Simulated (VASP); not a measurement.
```
CELL_PARAMETERS angstrom
     -1.36196     1.36196     1.36196
      1.36196    -1.36196     1.36196
      1.36196     1.36196    -1.36196
ATOMIC_POSITIONS crystal
  Fe 0.00000 0.00000 0.00000
```
Starting moments (μB, in the order of the record's atoms Fe): 2.7.

Method: r2SCAN meta-GGA, VASP's PBE PAW potentials (set 64) (plane waves; VASP). Run with 500 eV cut-off, 19×19×19 Γ-centred mesh, first-order Methfessel-Paxton smearing of 0.10 eV, potentials Fe.

Energy and stress use the plane-wave basis of the starting cell.

The ions, cell shape and volume at an external pressure of 45.0 GPa are relaxed. What does this cell relax into?

```
CELL_PARAMETERS angstrom
     -1.34315     1.34315     1.34315
      1.34315    -1.34315     1.34315
      1.34315     1.34315    -1.34315
ATOMIC_POSITIONS crystal
  Fe 0.00000 0.00000 0.00000
```
Space group Im-3m (229), at a tolerance of 0.03 Å. The cell ends with 2.18 μB, on the sites 2.18 μB.

How do energy and volume change from the first to the last step?

The energy (σ→0) changes by +95.3 meV/atom and the volume by -4.1 %, in 4 ionic steps.

| step | E(σ→0) (eV) | max force (eV/Å) | pressure (GPa) | volume (Å³) |
|---|---|---|---|---|
| 1 | -14.2015 | 0.000 | 30.13 | 10.11 |
| 2 | -13.7305 | 0.000 | 91.01 | 8.79 |
| 3 | -14.1141 | 0.000 | 43.71 | 9.72 |
| 4 | -14.1061 | 0.000 | 44.85 | 9.69 |

The compound is Fe in the bcc structure. This run relaxes it under an external pressure of 45 GPa. Iron's stable phase at this pressure is hcp, not bcc. Symmetry and the one-atom cell keep the structure bcc here, so distortions that lower the symmetry aren't found.
